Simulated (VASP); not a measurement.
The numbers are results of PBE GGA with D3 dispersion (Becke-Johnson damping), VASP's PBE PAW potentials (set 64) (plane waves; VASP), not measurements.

VASP ran on this input.

### KPOINTS
```
kpoints
0
Gamma
 8 8 2
0 0 0
```

### POSCAR
```
MoSe2
1
    1.6228723464    -2.8108977711     0.0000000000
    1.6228723464     2.8108977711     0.0000000000
    0.0000000000     0.0000000000    12.5763295212
Mo Se
2 4
Direct
  0.3333330000   0.6666670000   0.2500000000
  0.6666670000   0.3333330000   0.7500000000
  0.3333330000   0.6666670000   0.8818592666
  0.6666670000   0.3333330000   0.3818592666
  0.6666670000   0.3333330000   0.1181407334
  0.3333330000   0.6666670000   0.6181407334
```

**INCAR**
```
ALGO  =  Normal
EDIFF  =  1E-7
EDIFFG  =  -0.01
ENCUT  =  520
GGA  =  PE
IBRION  =  2
ISIF  =  4
ISMEAR  =  0
IVDW  =  12
LASPH  =  .TRUE.
LCHARG  =  .FALSE.
LMAXMIX  =  4
LREAL  =  .FALSE.
LWAVE  =  .FALSE.
NELM  =  100
NSW  =  30
PREC  =  Accurate
SIGMA  =  0.05
SYSTEM  =  MoSe2
```

POTCAR, in this order: Mo_sv Se (PBE.64 set). Program: vasp_std.

Output

**OSZICAR**
```
       N       E                     dE             d eps       ncg     rms          rms(c)
DAV:   1     0.451123761903E+03    0.45112E+03   -0.29244E+04  1400   0.158E+03
DAV:   2    -0.153756517376E+02   -0.46650E+03   -0.45635E+03  1511   0.390E+02
DAV:   3    -0.409000044772E+02   -0.25524E+02   -0.25236E+02  1561   0.772E+01
DAV:   4    -0.414812560210E+02   -0.58125E+00   -0.57957E+00  1532   0.109E+01
DAV:   5    -0.414921083255E+02   -0.10852E-01   -0.10849E-01  1611   0.140E+00    0.271E+01
DAV:   6    -0.402802963759E+02    0.12118E+01   -0.13999E+01  1343   0.196E+01    0.793E+00
DAV:   7    -0.400084507111E+02    0.27185E+00   -0.89914E+00  1384   0.136E+01    0.715E+00
DAV:   8    -0.396633806756E+02    0.34507E+00   -0.15194E+00  1540   0.638E+00    0.177E+00
DAV:   9    -0.396705222220E+02   -0.71415E-02   -0.14496E-01  1604   0.178E+00    0.981E-01
DAV:  10    -0.396657630362E+02    0.47592E-02   -0.31996E-02  1505   0.102E+00    0.116E-01
DAV:  11    -0.396659794019E+02   -0.21637E-03   -0.10609E-03  1510   0.177E-01    0.461E-02
DAV:  12    -0.396659755449E+02    0.38570E-05   -0.18518E-04  1565   0.769E-02    0.136E-02
DAV:  13    -0.396659884510E+02   -0.12906E-04   -0.38130E-05  1450   0.340E-02    0.137E-02
DAV:  14    -0.396659886431E+02   -0.19209E-06   -0.68900E-06  1614   0.147E-02    0.170E-03
DAV:  15    -0.396659886876E+02   -0.44490E-07   -0.27938E-07  1289   0.256E-03
   1 F= -.42634671E+02 E0= -.42634671E+02  d E =-.426347E+02
       N       E                     dE             d eps       ncg     rms          rms(c)
DAV:   1    -0.396880384306E+02   -0.22050E-01   -0.18984E+00  1268   0.714E+00    0.119E+00
DAV:   2    -0.396881489883E+02   -0.11056E-03   -0.11459E-01  1423   0.144E+00    0.530E-01
DAV:   3    -0.396869265316E+02    0.12225E-02   -0.26269E-02  1439   0.815E-01    0.474E-01
DAV:   4    -0.396854025500E+02    0.15240E-02   -0.54714E-03  1582   0.357E-01    0.209E-01
DAV:   5    -0.396853723924E+02    0.30158E-04   -0.74217E-04  1645   0.131E-01    0.405E-02
DAV:   6    -0.396853527112E+02    0.19681E-04   -0.91175E-05  1482   0.529E-02    0.197E-02
DAV:   7    -0.396853512466E+02    0.14646E-05   -0.18398E-05  1573   0.183E-02    0.809E-03
DAV:   8    -0.396853507291E+02    0.51755E-06   -0.23120E-06  1602   0.817E-03    0.280E-03
DAV:   9    -0.396853507438E+02   -0.14754E-07   -0.11110E-07   942   0.169E-03
   2 F= -.42654035E+02 E0= -.42654035E+02  d E =-.193639E-01
       N       E                     dE             d eps       ncg     rms          rms(c)
DAV:   1    -0.396857387762E+02   -0.38805E-03   -0.27672E-02  1268   0.858E-01    0.145E-01
DAV:   2    -0.396857471519E+02   -0.83756E-05   -0.15892E-03  1437   0.170E-01    0.616E-02
DAV:   3    -0.396857321089E+02    0.15043E-04   -0.31828E-04  1468   0.910E-02    0.541E-02
DAV:   4    -0.396857144091E+02    0.17700E-04   -0.69389E-05  1567   0.402E-02    0.248E-02
DAV:   5    -0.396857151981E+02   -0.78908E-06   -0.82458E-06  1577   0.143E-02    0.511E-03
DAV:   6    -0.396857146960E+02    0.50210E-06   -0.13049E-06  1462   0.642E-03    0.201E-03
DAV:   7    -0.396857148106E+02   -0.11459E-06   -0.19438E-07  1023   0.187E-03    0.762E-04
DAV:   8    -0.396857148264E+02   -0.15798E-07   -0.17424E-08   767   0.827E-04
   3 F= -.42654402E+02 E0= -.42654402E+02  d E =-.197307E-01
       N       E                     dE             d eps       ncg     rms          rms(c)
DAV:   1    -0.397075018889E+02   -0.21787E-01   -0.98958E-01  1248   0.631E+00    0.833E-01
DAV:   2    -0.396952624031E+02    0.12239E-01   -0.81856E-02  1477   0.149E+00    0.468E-01
DAV:   3    -0.396922330367E+02    0.30294E-02   -0.13744E-02  1455   0.630E-01    0.183E-01
DAV:   4    -0.396912524622E+02    0.98057E-03   -0.42916E-03  1490   0.329E-01    0.887E-02
DAV:   5    -0.396912041609E+02    0.48301E-04   -0.38613E-04  1468   0.930E-02    0.205E-02
DAV:   6    -0.396912027714E+02    0.13895E-05   -0.39585E-05  1522   0.299E-02    0.112E-02
DAV:   7    -0.396912029550E+02   -0.18352E-06   -0.31675E-06  1428   0.101E-02    0.405E-03
DAV:   8    -0.396912029559E+02   -0.98862E-09   -0.55114E-07  1344   0.403E-03
   4 F= -.42660151E+02 E0= -.42660151E+02  d E =-.574839E-02
       N       E                     dE             d eps       ncg     rms          rms(c)
DAV:   1    -0.397089614342E+02   -0.17758E-01   -0.98823E-01  1248   0.632E+00    0.832E-01
DAV:   2    -0.396967929559E+02    0.12168E-01   -0.81150E-02  1463   0.149E+00    0.466E-01
DAV:   3    -0.396937879954E+02    0.30050E-02   -0.13627E-02  1463   0.627E-01    0.183E-01
DAV:   4    -0.396928178735E+02    0.97012E-03   -0.42607E-03  1491   0.328E-01    0.882E-02
DAV:   5    -0.396927696147E+02    0.48259E-04   -0.38506E-04  1484   0.929E-02    0.203E-02
DAV:   6    -0.396927683544E+02    0.12603E-05   -0.38546E-05  1508   0.295E-02    0.110E-02
DAV:   7    -0.396927685047E+02   -0.15030E-06   -0.31008E-06  1442   0.998E-03    0.398E-03
DAV:   8    -0.396927685032E+02    0.15179E-08   -0.54298E-07  1352   0.400E-03
   5 F= -.42662010E+02 E0= -.42662010E+02  d E =-.760797E-02
```

### OUTCAR
```
------------------------ aborting loop because EDIFF is reached ----------------------------------------
 Edisp (eV)   -2.96924
  FORCE on cell =-STRESS in cart. coord.  units (eV):
  Direction    XX          YY          ZZ          XY          YZ          ZX
  --------------------------------------------------------------------------------------
  Total       1.32233     1.32233     1.35706     0.00000    -0.00000    -0.00000
  in kB      18.46443    18.46444    18.94949     0.00000    -0.00000    -0.00000
  external pressure =       18.63 kB  Pullay stress =        0.00 kB
  volume of cell :      114.74
      direct lattice vectors                 reciprocal lattice vectors
     1.629224635 -2.821900313  0.000000000     0.306894451 -0.177185565 -0.000000000
     1.629224635  2.821900313  0.000000000     0.306894451  0.177185565  0.000000000
     0.000000000 -0.000000000 12.478451152    -0.000000000  0.000000000  0.080138151
  FREE ENERGIE OF THE ION-ELECTRON SYSTEM (eV)
  ---------------------------------------------------
  free  energy   TOTEN  =       -42.6620101225 eV

  energy  without entropy=      -42.6620101225  energy(sigma->0) =      -42.66201012

 reached required accuracy - stopping structural energy minimisation
```
(Selected blocks of OUTCAR.)

CONTCAR:
```
MoSe2
   1.00000000000000
     1.6292246348510826   -2.8219003127300124    0.0000000000000000
     1.6292246348510826    2.8219003127300124    0.0000000000000000
     0.0000000000000000   -0.0000000000000000   12.4784511522364863
  Mo              Se
     2     4
Direct
     0.3333330000000032    0.6666669999999968    0.2500000000000000
     0.6666669999999968    0.3333330000000032    0.7500000000000000
     0.3333330000000032    0.6666669999999968    0.8844154655366904
     0.6666669999999968    0.3333330000000032    0.3844154655366903
     0.6666669999999968    0.3333330000000032    0.1155845344633097
     0.3333330000000032    0.6666669999999968    0.6155845344633096
```

File OUTCAR:
```
 val. band max:        7.1704208748   @ k =   0.0000   0.0000   0.0000

 cond. band min:       7.8991479253   @ k =   0.2500   0.1250   0.0000


 Fermi energy:         7.4372584440

 k-point     1 :       0.0000    0.0000    0.0000
  band No.  band energies     occupation
      1     -54.0775      2.00000
      2     -54.0774      2.00000
      3     -28.2608      2.00000
      4     -28.2607      2.00000
      5     -28.0445      2.00000
      6     -28.0445      2.00000
      7     -28.0445      2.00000
      8     -28.0445      2.00000
      9      -7.9748      2.00000
     10      -7.4919      2.00000
     11      -7.0866      2.00000
     12      -6.3830      2.00000
     13       0.3222      2.00000
     14       1.8588      2.00000
     15       3.3584      2.00000
     16       4.5888      2.00000
     17       4.5888      2.00000
     18       4.6161      2.00000
     19       4.6161      2.00000
     20       5.5745      2.00000
     21       5.5746      2.00000
     22       5.6565      2.00000
     23       5.6566      2.00000
     24       5.8391      2.00000
     25       6.6186      2.00000
     26       7.1704      2.00000
     27       9.5942      0.00000
     28       9.5942      0.00000
     29       9.7063      0.00000
     30       9.7092      0.00000
     31       9.7093      0.00000

 k-point     2 :       0.1250    0.0000    0.0000
  band No.  band energies     occupation
      1     -54.0734      2.00000
      2     -54.0734      2.00000
      3     -28.2517      2.00000
      4     -28.2516      2.00000
      5     -28.0881      2.00000
      6     -28.0881      2.00000
      7     -28.0545      2.00000
      8     -28.0545      2.00000
      9      -7.7481      2.00000
     10      -7.2730      2.00000
     11      -6.9425      2.00000
     12      -6.2762      2.00000
     13       0.5932      2.00000
     14       2.1214      2.00000
     15       3.1384      2.00000
     16       4.0170      2.00000
     17       4.0930      2.00000
...
```

The compound is MoSe2 in the 2H layered structure. This cell is one point of a volume scan, at 0.97 of the reference volume. Symmetry was kept, so distortions that lower it aren't found.
